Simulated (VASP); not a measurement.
Input:

```
CELL_PARAMETERS angstrom
      0.00000     3.12868     3.12868
      3.12868     0.00000     3.12868
      3.12868     3.12868     0.00000
ATOMIC_POSITIONS crystal
  Mg 0.25000 0.25000 0.25000
  Mg 0.75000 0.75000 0.75000
  Si 0.00000 0.00000 0.00000
```

Level of theory: r2SCAN+rVV10, VASP's PBE PAW potentials (set 64) (plane waves; VASP). Settings: 520 eV cut-off, 6×6×6 Γ-centred mesh, Gaussian smearing of 0.050 eV, potentials Mg Si.

**Question.** Give the stress tensor in GPa (positive for a compressed cell).

**Answer.** 
```
1.84  0.00  0.00
0.00  1.84  0.00
0.00  0.00  1.84
```
The pressure is its mean diagonal, 1.84 GPa.

The compound is Mg2Si in the antifluorite structure. This cell is one point of a volume scan, at 0.97 of the reference volume.
